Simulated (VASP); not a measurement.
A convergence study with VASP on TiC (rock salt): a few settings are varied, all else stays as given below, so the limit is that of these other settings. The cell's lengths are 1 % over those of the tabulated start and one atom is moved, so it is off equilibrium.

```
TiC
1.0
    0.00000     2.18665     2.18665
    2.18665     0.00000     2.18665
    2.18665     2.18665     0.00000
Ti C
1 1
Direct
  0.00000   0.00000   0.00000
  0.48614   0.51386   0.51386
```

Calculation: PBE GGA, VASP's PBE PAW potentials (set 64) (plane waves; VASP). The last row used: 900 eV cut-off, 12×12×12 Γ-centred mesh, first-order Methfessel-Paxton smearing of 0.10 eV, potentials Ti_sv C_h.

Energies of different potentials or hybrids have different zeros.

```tsv
setting	E (eV/atom)	pressure (GPa)	largest force (eV/Å)	plane waves
ENCUT = 300, POTCAR Ti_sv C	-9.3444	-13.75	0.495	263
ENCUT = 400, POTCAR Ti_sv C	-9.3409	-7.52	0.505	392
ENCUT = 520, POTCAR Ti_sv C	-9.3417	-5.95	0.503	588
ENCUT = 700, POTCAR Ti_sv C	-9.3433	-6.10	0.505	899
ENCUT = 900, POTCAR Ti_sv C	-9.3442	-5.96	0.504	1303
ENCUT = 300, POTCAR Ti C	-9.2622	-13.18	0.549	263
ENCUT = 400, POTCAR Ti C	-9.2528	-6.84	0.543	392
ENCUT = 520, POTCAR Ti C	-9.2502	-5.75	0.543	588
ENCUT = 700, POTCAR Ti C	-9.2513	-5.90	0.542	899
ENCUT = 900, POTCAR Ti C	-9.2521	-5.79	0.542	1303
ENCUT = 300, POTCAR Ti_pv C	-9.3264	-13.69	0.509	263
ENCUT = 400, POTCAR Ti_pv C	-9.3171	-6.82	0.511	392
ENCUT = 700, POTCAR Ti_pv C	-9.3160	-5.84	0.511	899
ENCUT = 900, POTCAR Ti_pv C	-9.3166	-5.73	0.510	1303
ENCUT = 300, POTCAR Ti_sv C_s	-9.3372	-6.62	0.508	263
ENCUT = 400, POTCAR Ti_sv C_s	-9.3397	-6.60	0.504	392
ENCUT = 520, POTCAR Ti_sv C_s	-9.3440	-6.04	0.503	588
ENCUT = 700, POTCAR Ti_sv C_s	-9.3445	-5.97	0.504	899
ENCUT = 900, POTCAR Ti_sv C_s	-9.3447	-5.94	0.504	1303
ENCUT = 300, POTCAR Ti_sv C_h	-9.1222	-36.48	0.519	263
ENCUT = 400, POTCAR Ti_sv C_h	-9.2142	-25.04	0.537	392
ENCUT = 520, POTCAR Ti_sv C_h	-9.3053	-14.03	0.517	588
ENCUT = 700, POTCAR Ti_sv C_h	-9.3399	-7.61	0.502	899
ENCUT = 900, POTCAR Ti_sv C_h	-9.3445	-6.09	0.503	1303
```

Left out are rungs that failed or repeat a setting and relaxations that didn't move; long series are thinned to 24 rows.

The compound is TiC in the rock salt structure. The cell was not relaxed at this level, it is distorted from the ideal structure.
